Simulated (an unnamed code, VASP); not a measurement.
# CrTe2: VASP beside the unnamed code, part 2 of 2

Aim: how closely do two programs agree when they are given the same cell, functional and k mesh? The cell is taken from a series of runs on this material, whose earlier steps may have relaxed, scaled, displaced or heated it; both programs get it as it stands.

VASP 6.6.1 and the unnamed code.

So far: The starting structure; VASP: zone-centre phonons, PBE.

## Step 3: unnamed code: zone-centre phonons, PBE

Level of this step: the unnamed code beside VASP: Kohn-Sham DFT, plane waves, PBE (unnamed code).

The unnamed code runs on its default PAW (the set named soft_2) files.

The same cell, functional and mesh now go to the unnamed code, which takes its cutoff from its data sets.

File input.yaml:

```yaml
crystal:
  lattice:
    - [3.4816133192, 0.0, 0.0]
    - [-1.7408066596, 3.0151655806, 0.0]
    - [0.0, 0.0, 31.0]
  atoms:
    - { symbol: Cr, position: [0.3333333333, 0.6666666667, 0.3225806452] }
    - { symbol: Te, position: [0.6666666667, 0.3333333333, 0.3776519681] }
    - { symbol: Te, position: [0.6666666667, 0.3333333333, 0.2675093223] }
  periodic: [true, true, false]
kpoints:
  mp_grid: { grid: [12, 12, 1] }
hamiltonian:
  xc: pbe
scf:
  occupations: { method: fixed }
output:
  eigenvalues: true
phonons:
  method: dfpt
  qmesh: [6, 6, 1]
  temperatures: { t_max: 1000, t_step: 50 }
  qpath:
    path:
      - [0.0, 0.0, 0.0]
      - [0.5, 0.0, 0.0]
      - [0.33333333, 0.33333333, 0.0]
      - [0.0, 0.0, 0.0]
    npoints: 10
  isolated: true
  non_analytic_term:
    high_frequency_dielectric_tensor: [[7.0173, 0.0, 0.0], [0.0, 7.0173, 0.0], [0.0, 0.0, 1.1994]]
    born_effective_charges:
      - { species: Cr, tensor: [[-4.0983, 0.0, 0.0], [0.0, -4.0983, 0.0], [0.0, 0.0, -0.1414]] }
      - { species: Te, tensor: [[2.0492, 0.0, 0.0], [0.0, 2.0492, 0.0], [0.0, 0.0, 0.0707]] }
      - { species: Te, tensor: [[2.0492, 0.0, 0.0], [0.0, 2.0492, 0.0], [0.0, 0.0, 0.0707]] }
    source: "zone-centre run at this cell"
```

On the command line:

```console
dft run input.yaml --threads 8 --pin off --max-ram 14336MiB --backend cpu --events-out ev --progress --plain --runs-dir out
```

Numbers of over 12 decimals in the logs are rounded to 6 here.

What it wrote:

```text
Warning: phonons: the dynamical matrix that this run interpolates holds no multipole term above the dipole-dipole one, and a site of this crystal is no centre of inversion, so its interpolated transverse optical and acoustic branches and sound speeds can stay off near Gamma, and the density of states and the thermodynamics with them. What a run solves at a wave vector of phonons.qpoints, Gamma apart, where the deck admits one, is free of this, and under fd what a larger phonons.supercell samples
Warning: crystal.symmetry: narrowed to the stabiliser of the run's FFT grids — unitary ops 12 → 6. A phonons.method: dfpt run fills in the rows of the dynamical matrix that it does not solve by its symmetry operations, which is exact only for operations that map its FFT grids onto themselves: filled in by any other, the frequencies could depend on the order in which like atoms are typed, or, by more than the grids' own error, on where the crystal sits among the grids' points. Excluded: 6 operations. The run can therefore solve more perturbations, solve them on more k-points, or both, and cost more. [rest of the remark cut]
Engine: dft, x86_64-unknown-linux-gnu
Pseudopotentials: kind: paw
Pseudopotential: Cr, paw, valence charge 14, recommended cutoff 420 eV (normal), Cr.paw
Pseudopotential: Te, paw, valence charge 16, recommended cutoff 420 eV (normal), Te.paw
Functional definition: PBE
  parameter kappa = 0.804
  parameter beta = 0.066725
  exchange = pbe_x(kappa = kappa, mu = beta*pi^2/3)
  correlation = pbe_c(beta = beta)
Crystal: 3 atoms, lattice volume = 325.427 Å³
Basis set: ecut = 420 eV, 6337 PW (Γ), exchange–correlation on 48×48×432 points (8 copies of the dense FFT grid, shifted against one another)
Bands: 28, of which v1, the nominal top of the filled ones, is band 23 counted from 1 (22 counted from 0)
Symmetry: 12 space group operations
k-points: 19 of 144 (irreducible under 6 space group operations, time reversal used)
Non-local potential: Cr, projectors of the file, l = 0: 3, l = 1: 2, l = 2: 3, l = 3: 1
Non-local potential: Te, projectors of the file, l = 0: 2, l = 1: 2, l = 2: 2, l = 3: 2
PAW form: soft (Blöchl's): semilocal exchange-correlation on the pseudo side does not see the compensation charge
PAW one-centre angular grid: Cr, 590 points (default); XC on 64 Gauss nodes
PAW one-centre angular grid: Te, 590 points (default); XC on 64 Gauss nodes
Initial density: superposition of atomic densities (neutral atoms: chi_scale 0, normalization atom), corrected by the library's trained network
Initial wavefunctions: pseudopotential atomic-orbital guess
Functional: x = pbe(κ = 0.804, μ = 0.219515), c = pbe(β = 0.066725)
SCF iter   1: F=—  HF=-17337.892313 eV  |F-HF|=—  |Δ(HF+E_count)|=         —  Δρ=1.65e-3  dr2=5.59e-3  ethr=1.77e-3  ⟨swp⟩=7.4  Hψ=2531  notcnv=0  defer=55
preconditioner: auto → Resta (q_TF=auto, 1.969 Å⁻¹)  ε∞=2.8  [insulator: Δε(μ)=0.533 eV  Ē_g=6.584 eV  n_scr=18 (ndim 8)  ℏωp=8.7 eV  f_vac=0.756  ε∞_Penn≈2.8  vacuum switching on, ρ_ref=3.1e-3 e/Å³]
SCF iter   2: F=—  HF=-17337.893462 eV  |F-HF|=—  |Δ(HF+E_count)|=   1.15e-3  Δρ=2.26e-3  dr2=2.45e-2  ethr=1.22e-5  ⟨swp⟩=4.8  Hψ=1516  notcnv=0  defer=55
SCF iter   3: F=—  HF=-17337.893990 eV  |F-HF|=—  |Δ(HF+E_count)|=   5.28e-4  Δρ=2.24e-3  dr2=2.42e-2  ethr=1.22e-5  ⟨swp⟩=3.9  Hψ=1126  notcnv=0  defer=57
SCF iter   4: F=—  HF=-17337.892997 eV  |F-HF|=—  |Δ(HF+E_count)|=   9.93e-4  Δρ=8.09e-4  dr2=2.57e-3  ethr=1.22e-5  ⟨swp⟩=3.0  Hψ=719  notcnv=0  defer=57
SCF iter   5: F=—  HF=-17337.893475 eV  |F-HF|=—  |Δ(HF+E_count)|=   4.78e-4  Δρ=1.98e-4  dr2=1.57e-4  ethr=5.58e-6  ⟨swp⟩=2.3  Hψ=736  notcnv=0  defer=57
SCF iter   6: F=—  HF=-17337.893486 eV  |F-HF|=—  |Δ(HF+E_count)|=   1.08e-5  Δρ=1.73e-5  dr2=1.18e-6  ethr=3.42e-7  ⟨swp⟩=2.5  Hψ=714  notcnv=0  defer=57
SCF iter   7: F=—  HF=-17337.893548 eV  |F-HF|=—  |Δ(HF+E_count)|=   6.16e-5  Δρ=5.91e-6  dr2=1.45e-7  ethr=2.56e-9  ⟨swp⟩=3.9  Hψ=1197  notcnv=0  defer=56
SCF iter   8: F=—  HF=-17337.893548 eV  |F-HF|=—  |Δ(HF+E_count)|=   2.01e-7  Δρ=1.22e-6  dr2=4.01e-9  ethr=3.14e-10  ⟨swp⟩=2.9  Hψ=1017  notcnv=0  defer=56
SCF iter   9: F=—  HF=-17337.893548 eV  |F-HF|=—  |Δ(HF+E_count)|=   3.49e-8  Δρ=7.34e-7  dr2=1.51e-9  ethr=8.73e-12  ⟨swp⟩=3.6  Hψ=1147  notcnv=0  defer=54
SCF iter  10: F=—  HF=-17337.893548 eV  |F-HF|=—  |Δ(HF+E_count)|=  7.28e-11  Δρ=1.09e-7  dr2=2.65e-11  ethr=3.28e-12  ⟨swp⟩=3.0  Hψ=777  notcnv=0  defer=54
SCF iter  11: F=-17337.893548 eV  HF=-17337.893548 eV  |F-HF|=9.82e-11  |Δ(HF+E_count)|=  3.20e-10  Δρ=3.48e-8  dr2=6.02e-12  ethr=1.00e-12  ⟨swp⟩=26.4  Hψ=4998  notcnv=0
SCF 1 converged in 11 iterations: F = -17337.893548 eV  dr2 = 6.02e-12
  greatest PAW one-centre occupation: 1.000 electrons in one spin orbital (limit 2), on the Cr atom at site 0 (counted from 0), in its partial waves of l = 0
NSCF: frozen V_eff on 19 k-points
NSCF: frozen V_eff on 43 k-points
DFPT response loops at q = (0, 0, 0) (fractional): preconditioner auto → none (the input reference at scf.mixing.eps_inf says where Resta's filter doesn't serve); β = 0.50; Broyden in place of MSR1
NSCF: frozen V_eff on 156 k-points
DFPT response loops at q = (0, 0.166667, 0) (fractional): mixed as the last ones told, above
NSCF: frozen V_eff on 156 k-points
DFPT response loops at q = (0, 0.333333, 0) (fractional): mixed as the last ones told, above
NSCF: frozen V_eff on 86 k-points
DFPT response loops at q = (0, -0.5, 0) (fractional): mixed as the last ones told, above
NSCF: frozen V_eff on 288 k-points
DFPT response loops at q = (0.166667, 0.166667, 0) (fractional): mixed as the last ones told, above
NSCF: frozen V_eff on 288 k-points
DFPT response loops at q = (0.166667, 0.333333, 0) (fractional): mixed as the last ones told, above
NSCF: frozen V_eff on 156 k-points
DFPT response loops at q = (0.333333, 0.333333, 0) (fractional): mixed as the last ones told, above
SCF converged after 11 iterations
Free energy (F): -17337.893548 eV
Harris-Foulkes:  -17337.893548 eV  (|F-HF|=9.82e-11)
Internal energy: -17337.893548 eV  (E = F + TS)
E sigma→0 (E₀):  -17337.893548 eV
Fermi energy:    -4.818685 eV
--- Per-component energies (eV) ---
  E_band       = -1428.945107
  E_kinetic    = 706.105228
  E_local      = -113446.383051  (includes V_loc(G=0)·N_el)
  E_nonlocal   = -540.198289
  E_hartree    = 56619.974393
  E_xc         = -388.380592
  E_vxc        = -386.620270  (∫ρ·V_xc dr)
  E_paw        = -10521.238284  (= ΣΔE_a)
  E_vpaw       = -1001.797255  (= ΣTr[D̂ρ^β])
  E_aug_tail   = 0.000002  (compensation charges beyond the density's cutoff)
  E_ewald      = 50232.227045
  E_smearing   = -0.000000  (= −TS)
  E_closure    = -0.000000  (closes the sum)
  Σ components = -17337.893548   (vs F -17337.893548, Δ=0.00e0)
--- Band table (eV; the first three rows and the last of 19) ---
  k-point 0: bands = [... 19 lower, -6.0494, -5.4590, -5.4590, -5.0758, -1.7224 (-1.7224°), -1.7224 (-1.7224°), -1.7175, -1.7175, ... 1 higher]
  k-point 1: bands = [... 19 lower, -6.0071, -5.5494, -5.4780, -5.0846, -2.3068, -2.2448, -1.9534, -1.7394, ... 1 higher]
  k-point 2: bands = [... 19 lower, -5.8875, -5.7846, -5.6639, -5.1471, -3.2212, -3.0296, -2.4948, -1.7833, ... 1 higher]
  k-point 18: bands = [... 19 lower, -8.1115, -7.6829, -6.0843, -4.8187, -4.2897, -3.5472, -3.3720, -1.8169, ... 1 higher]
  ° read free of the cell's end (the report's vacuum.weakly_bound_levels)
--- Phonons (Γ-DFPT): 6 representative perturbations + reference (Σ response iterations 29) ---
  ASR residual: 6.800e-5 → 0.000e0 eV/Å²; symmetrization residual: 5.075e-5 eV/Å²
  The last average, over the group as it would stand without the narrowing to the FFT grids, took up to 1.502e-6 eV/Å² of the zone centre's force constants
  ASR residual per site (eV/Å²): 6.80e-5 5.75e-5 5.43e-5
  Γ frequencies (cm⁻¹): 0.00 0.00 0.00 102.94 102.94 161.30 262.82 262.82 330.60
--- Phonons (arbitrary-q DFPT): 7 irreducible q on the 6×6×1 mesh ---
  q = [0.0000, 0.0000, 0.0000] (star 1, of the zone-centre solve; hermiticity 5.85e-6, symmetrization 2.52e-12, taken by the last average 8.65e-8): -0.00 0.00 0.00 102.94 102.94 161.30 262.82 262.82 330.60
  q = [0.0000, 0.1667, 0.0000] (star 6, 9 solved perturbations on 78 of 144 k-point pairs; hermiticity 3.04e-6, symmetrization 1.94e-10, taken by the last average 2.85e-7): 27.57 39.83 67.95 106.90 120.36 154.24 263.81 275.61 319.73
  q = [0.0000, 0.3333, 0.0000] (star 6, 9 solved perturbations on 78 of 144 k-point pairs; hermiticity 3.13e-6, symmetrization 4.31e-8, taken by the last average 6.10e-7): 68.23 74.74 105.93 114.18 137.44 146.13 260.11 270.36 299.93
  q = [0.0000, -0.5000, 0.0000] (star 3, 9 solved perturbations on 43 of 144 k-point pairs; hermiticity 1.73e-5, symmetrization 8.91e-6, taken by the last average 2.30e-7): 78.12 101.33 104.72 117.44 138.19 151.97 256.42 268.72 288.99
  q = [0.1667, 0.1667, 0.0000] (star 6, 6 solved perturbations in 666 linear systems a pass and spin channel, the states on 144 of 144 k-point pairs; hermiticity 4.99e-6, symmetrization 1.82e-10, taken by the last average 6.87e-7): 60.57 69.63 92.61 115.40 133.45 145.70 255.60 277.96 304.87
  q = [0.1667, 0.3333, 0.0000] (star 12, 9 solved perturbations on 144 of 144 k-point pairs: no pair is spared here; hermiticity 3.21e-6, symmetrization 0.00e0, taken by the last average 6.56e-7): 79.83 93.70 99.30 125.27 136.74 146.14 247.30 279.94 287.91
  q = [0.3333, 0.3333, 0.0000] (star 2, 6 solved perturbations in 327 linear systems a pass and spin channel, the states on 78 of 144 k-point pairs; hermiticity 2.16e-5, symmetrization 5.14e-6, taken by the last average 1.16e-7): 60.43 103.87 114.54 128.40 137.12 138.31 241.72 280.73 285.45
  sum rule: each row above includes the acoustic sum rule's correction from the zone centre's row sums; it moved no ω² by more than (0.60 cm⁻¹)²
  mesh force constants: q→R imaginary residual 1.11e-16; ASR residual 6.800e-5 → 0.000e0 eV/Å²; symmetrization residual 1.421e-14 eV/Å²
  interpolated dispersion: 31 rows × 9 modes
  density of states and harmonic sums: on the 24×24×1 q-mesh, interpolated from the force constants of a 6×6×1 supercell (with the dipole–dipole term of supplied tensors)
  largest difference from the sums on the solved wave vectors: F 2.90e-2 eV, S 3.58e-5 and C_V 6.73e-6 eV/K
  zero-point energy: 0.090528 eV/cell   skipped modes (ω ≤ 0): 3   left out of the sums: 5.79e-4 of the cell's modes: C_V's classical limit lies that fraction below 3 k_B per atom; for a crystal, a wire or a layer, F and S can be off by more, and a phonons.interpolated_qmesh denser along its periods is the remedy for the sampling
```

Wall time 5.7 min (8 threads of Intel Xeon 6975P-C (Granite Rapids), shared host); peak memory 3.4 GiB.

## Step 4: Comparison

Known differences besides the potentials themselves: fixed occupations in the unnamed code, narrow Gaussian smearing in VASP; the unnamed code cuts the interaction across the vacuum, VASP repeats the sheet without a dipole correction; VASP's run holds the zone centre alone; the data sets hold 46 valence electrons in the unnamed code (on its default PAW (the set named soft_2) files) and 24 in VASP; the cutoff is 420 eV in the unnamed code and 500 eV in VASP. Total energies have different zeros and are not compared.

Both answers:

```tsv
quantity	unnamed code	VASP	difference
optical mode 1 to 2 (cm⁻¹)	102.9	102.7	+0.24 %
optical mode 3 (cm⁻¹)	161.3	161.4	-0.04 %
optical mode 4 to 5 (cm⁻¹)	262.8	262.0	+0.32 %
optical mode 6 (cm⁻¹)	330.6	330.6	+0.00 %
```

Modes are paired by rising frequency, not by their patterns, so a pair may set unlike modes beside each other; they are those without the splitting of longitudinal modes. Where the cell holds vacuum, a pressure given here is an average over it and none of the material.

## Step 5: Results

| Item | Value |
| --- | --- |
| r.m.s. difference of the optical zone-centre modes, each program's sorted by frequency (zone-centre phonons, PBE) | 0.50 cm⁻¹ |

In words: The r.m.s. difference of the optical zone-centre modes, each program's sorted by frequency is 0.50 cm⁻¹ (zone-centre phonons, PBE). The data sets hold unlike numbers of valence electrons (46 in the unnamed code and 24 in VASP), so part of the differences may come from the potentials. How closely two codes agree says nothing of how well the functional describes the real material.

[Lines on the potential files, build, host, timing and source positions are cut from VASP's logs without a mark.]

[Logs are printed without paths, hosts, clocks, repeated set-up lines and the standing remarks that a program may print on its own settings, such as how far it seeks lower states.]

[Hosts, paths, dates, database ids (printed as entryN), source tags and the programs' standing remarks are cut or masked in the printed files.]

[VASP runs that did not converge can be left out without a line of their own.]
